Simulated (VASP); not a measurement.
Output of a VASP run:

**OUTCAR**
```
 ion  position               nearest neighbor table
   1  0.000  0.000  0.000-   2 2.46   2 2.46   2 2.46   2 2.46   2 2.46   2 2.46
   2  0.500  0.500  0.500-   1 2.46   1 2.46   1 2.46   1 2.46   1 2.46   1 2.46
  LATTYP: Found a face centered cubic cell.
 ALAT       =     4.9100408228
 Subroutine PRICEL returns:
 Original cell was already a primitive cell.
 Subroutine GETGRP returns: Found 48 space group operations
The static configuration has the point symmetry O_h .
The dynamic configuration has the point symmetry O_h .
 Subroutine INISYM returns: Found 48 space group operations
 Subroutine IBZKPT returns following result:
 Found     47 irreducible k-points:

 Following reciprocal coordinates:
            Coordinates               Weight
  0.000000  0.000000  0.000000      1.000000
  0.100000  0.000000  0.000000      8.000000
  0.200000  0.000000  0.000000      8.000000
  0.300000  0.000000  0.000000      8.000000
  0.400000  0.000000  0.000000      8.000000
  0.500000  0.000000  0.000000      4.000000
  0.100000  0.100000  0.000000      6.000000
  0.200000  0.100000  0.000000     24.000000
  0.300000  0.100000  0.000000     24.000000
  0.400000  0.100000  0.000000     24.000000
  0.500000  0.100000  0.000000     24.000000
 -0.400000  0.100000  0.000000     24.000000
 -0.300000  0.100000  0.000000     24.000000
 -0.200000  0.100000  0.000000     24.000000
 -0.100000  0.100000  0.000000     12.000000
  0.200000  0.200000  0.000000      6.000000
  0.300000  0.200000  0.000000     24.000000
  0.400000  0.200000  0.000000     24.000000
  0.500000  0.200000  0.000000     24.000000
 -0.400000  0.200000  0.000000     24.000000
 -0.300000  0.200000  0.000000     24.000000
 -0.200000  0.200000  0.000000     12.000000
  0.300000  0.300000  0.000000      6.000000
  0.400000  0.300000  0.000000     24.000000
  0.500000  0.300000  0.000000     24.000000
 -0.400000  0.300000  0.000000     24.000000
 -0.300000  0.300000  0.000000     12.000000
  0.400000  0.400000  0.000000      6.000000
  0.500000  0.400000  0.000000     24.000000
 -0.400000  0.400000  0.000000     12.000000
  0.500000  0.500000  0.000000      3.000000
  0.300000  0.200000  0.100000     24.000000
  0.400000  0.200000  0.100000     48.000000
  0.500000  0.200000  0.100000     48.000000
 -0.400000  0.200000  0.100000     24.000000
  0.400000  0.300000  0.100000     24.000000
  0.500000  0.300000  0.100000     48.000000
 -0.400000  0.300000  0.100000     48.000000
 -0.300000  0.300000  0.100000     48.000000
 -0.200000  0.300000  0.100000     24.000000
   k-points           NKPTS =     47   k-points in BZ     NKDIM =     47   number of bands    NBANDS=     11
   number of dos      NEDOS =    601   number of ions     NIONS =      2
   total plane-waves  NPLWV =  21952
   dimension x,y,z NGX =    28 NGY =   28 NGZ =   28
   dimension x,y,z NGXF=    56 NGYF=   56 NGZF=   56
   ions per type =               1   1
   PREC   = accura    normal or accurate (medium, high low for compatibility)
   ISTART =      0    job   : 0-new  1-cont  2-samecut
   ICHARG =      2    charge: 1-file 2-atom 10-const
   ISPIN  =      1    spin polarized calculation?
   LNONCOLLINEAR =      F non collinear calculations
   LSORBIT =      F    spin-orbit coupling
   INIWAV =      1    electr: 0-lowe 1-rand  2-diag
   ENCUT  =  520.0 eV  38.22 Ry    6.18 a.u.   6.46  6.46  6.46*2*pi/ulx,y,z
   NELM   =    100;   NELMIN=  2; NELMDL= -5     # of ELM steps
   EDIFF  = 0.1E-06   stopping-criterion for ELM
   LREAL  =      F    real-space projection
   NLSPLINE    = F    spline interpolate recip. space projectors
   LMAXMIX     =    6 max onsite mixed and CHGCAR
   VOSKOWN=      0    Vosko Wilk Nusair interpolation
   EDIFFG = 0.1E-05   stopping-criterion for IOM
   NSW    =      0    number of steps for IOM
   NBLOCK =      1;   KBLOCK =      1    inner block; outer block
   IBRION =     -1    ionic relax: 0-MD 1-quasi-New 2-CG
...
```

**OSZICAR**
```
       N       E                     dE             d eps       ncg     rms          rms(c)
DAV:   1     0.557358859960E+02    0.55736E+02   -0.65885E+03  1074   0.128E+03
DAV:   2    -0.515415091991E+02   -0.10728E+03   -0.10205E+03  1569   0.332E+02
DAV:   3    -0.596515423323E+02   -0.81100E+01   -0.79908E+01  1615   0.970E+01
DAV:   4    -0.597549882093E+02   -0.10345E+00   -0.10323E+00  1602   0.100E+01
DAV:   5    -0.597559833737E+02   -0.99516E-03   -0.99491E-03  1585   0.753E-01    0.191E+01
DAV:   6    -0.554718615911E+02    0.42841E+01   -0.86280E+00  1567   0.319E+01    0.164E+01
DAV:   7    -0.554398357281E+02    0.32026E-01   -0.67563E-01  1570   0.107E+01    0.100E+01
DAV:   8    -0.546589105541E+02    0.78093E+00   -0.58324E-01  1401   0.105E+01    0.537E-01
DAV:   9    -0.553302379398E+02   -0.67133E+00   -0.49386E-01  1548   0.833E+00    0.178E+00
DAV:  10    -0.554738686409E+02   -0.14363E+00   -0.62564E-02  1569   0.260E+00    0.116E+00
DAV:  11    -0.554812613674E+02   -0.73927E-02   -0.33882E-03  1617   0.686E-01    0.947E-01
DAV:  12    -0.554875957035E+02   -0.63343E-02   -0.48286E-02  1474   0.190E+00    0.993E-02
DAV:  13    -0.554884548279E+02   -0.85912E-03   -0.28380E-03  1594   0.638E-01    0.217E-01
DAV:  14    -0.554885302171E+02   -0.75389E-04   -0.46942E-04  1394   0.221E-01    0.122E-01
DAV:  15    -0.554881500821E+02    0.38013E-03   -0.16478E-04  1504   0.180E-01    0.990E-02
DAV:  16    -0.554880838307E+02    0.66251E-04   -0.35699E-04  1307   0.163E-01    0.652E-03
DAV:  17    -0.554880627884E+02    0.21042E-04   -0.40724E-05  1535   0.710E-02    0.145E-02
DAV:  18    -0.554880691780E+02   -0.63896E-05   -0.43636E-06  1263   0.192E-02    0.639E-03
DAV:  19    -0.554880801048E+02   -0.10927E-04   -0.48000E-06  1643   0.193E-02    0.290E-03
DAV:  20    -0.554880778848E+02    0.22200E-05   -0.29442E-07  1177   0.754E-03    0.150E-03
DAV:  21    -0.554880796404E+02   -0.17556E-05   -0.33922E-08   607   0.249E-03    0.176E-03
DAV:  22    -0.554880784838E+02    0.11566E-05   -0.56324E-08   607   0.323E-03    0.847E-04
DAV:  23    -0.554880779359E+02    0.54791E-06   -0.23771E-08   598   0.267E-03    0.421E-04
DAV:  24    -0.554880784466E+02   -0.51072E-06   -0.21586E-08   589   0.256E-03    0.220E-04
DAV:  25    -0.554880783719E+02    0.74682E-07   -0.11794E-08   580   0.210E-03
   1 F= -.55488078E+02 E0= -.55488078E+02  d E =0.000000E+00
       N       E                     dE             ncg
       N       E                     dE             ncg
```

### OUTCAR
```
------------------------ aborting loop because EDIFF is reached ----------------------------------------
  FORCE on cell =-STRESS in cart. coord.  units (eV):
  Direction    XX          YY          ZZ          XY          YZ          ZX
  --------------------------------------------------------------------------------------
  Total       -0.0046413     -0.0046413     -0.0046413      0.0000000      0.0000000      0.0000000
  in kB       -0.2512766     -0.2512766     -0.2512766      0.0000000      0.0000000      0.0000000
  external PRESSURE =      -0.2512766 kB  Pullay stress =       0.0000000 kB
  volume of cell :       29.59
      direct lattice vectors                 reciprocal lattice vectors
     0.000000000  2.455020411  2.455020411    -0.203664294  0.203664294  0.203664294
     2.455020411  0.000000000  2.455020411     0.203664294 -0.203664294  0.203664294
     2.455020411  2.455020411  0.000000000     0.203664294  0.203664294 -0.203664294
 POSITION                                       TOTAL-FORCE (eV/Angst)
 -----------------------------------------------------------------------------------
      0.00000      0.00000      0.00000         0.000000     -0.000000     -0.000000
      2.45502      2.45502      2.45502        -0.000000      0.000000      0.000000
 -----------------------------------------------------------------------------------
    total drift:                                0.000000      0.000000      0.000000
  FREE ENERGIE OF THE ION-ELECTRON SYSTEM (eV)
  ---------------------------------------------------
  free  energy   TOTEN  =       -55.4880783719 eV

  energy  without entropy=      -55.4880783719  energy(sigma->0) =      -55.48807837

 total charge

# of ion       s       p       d       tot
------------------------------------------
    1        0.337   6.970   1.031   8.337
    2        1.567   3.487   0.000   5.054
--------------------------------------------------
tot          1.904  10.456   1.031  13.391
```
(Selected blocks of OUTCAR.)

### POSCAR
```
EuO
1
    0.0000000000     2.4550204114     2.4550204114
    2.4550204114     0.0000000000     2.4550204114
    2.4550204114     2.4550204114     0.0000000000
Eu O
1 1
Direct
  0.0000000000   0.0000000000   0.0000000000
  0.5000000000   0.5000000000   0.5000000000
```

Reconstruct the remaining input files.

Several could match; the one computed here: the input of the run itself, SCAN meta-GGA, plane waves, VASP's PBE PAW potentials (set 64).

**INCAR**
```
! general
SYSTEM   =  EuO
PREC     =  Accurate
ENCUT    =  520
LREAL    =  .FALSE.   ! projection in real space or not
LASPH    =  .TRUE.

! electronic loop
EDIFF    =  1E-7   ! SCF stop (eV)
NELM     =  100
ALGO     =  Normal
LMAXMIX  =  6
LMIXTAU  =  .TRUE.

! smearing
ISMEAR   =  -5

! functional
METAGGA  =  SCAN

! ions
ISIF     =  2

! output
LWAVE    =  .FALSE.
LCHARG   =  .FALSE.
LORBIT   =  11
NEDOS    =  601   ! DOS grid
```

### KPOINTS_OPT
```
k-points along high-symmetry lines
10
Line-mode
Reciprocal
  0.000000   0.000000   0.000000 ! GAMMA
  0.500000   0.000000   0.500000 ! X

  0.500000   0.000000   0.500000 ! X
  0.625000   0.250000   0.625000 ! U

  0.375000   0.375000   0.750000 ! K
  0.000000   0.000000   0.000000 ! GAMMA

  0.000000   0.000000   0.000000 ! GAMMA
  0.500000   0.500000   0.500000 ! L

  0.500000   0.500000   0.500000 ! L
  0.500000   0.250000   0.750000 ! W

  0.500000   0.250000   0.750000 ! W
  0.500000   0.000000   0.500000 ! X
```

### KPOINTS
```
Automatic mesh
0
Gamma
10 10 10
0 0 0
```

POTCAR, in this order: Eu_2 O (PBE.64 set). Program: vasp_std.

The 4f electrons are frozen in the core of the lanthanide potential, so 4f levels, which can set the real gap, and their magnetism are missing.

The compound is EuO in the rock salt structure. It was relaxed first, which changed the volume by -13 %.
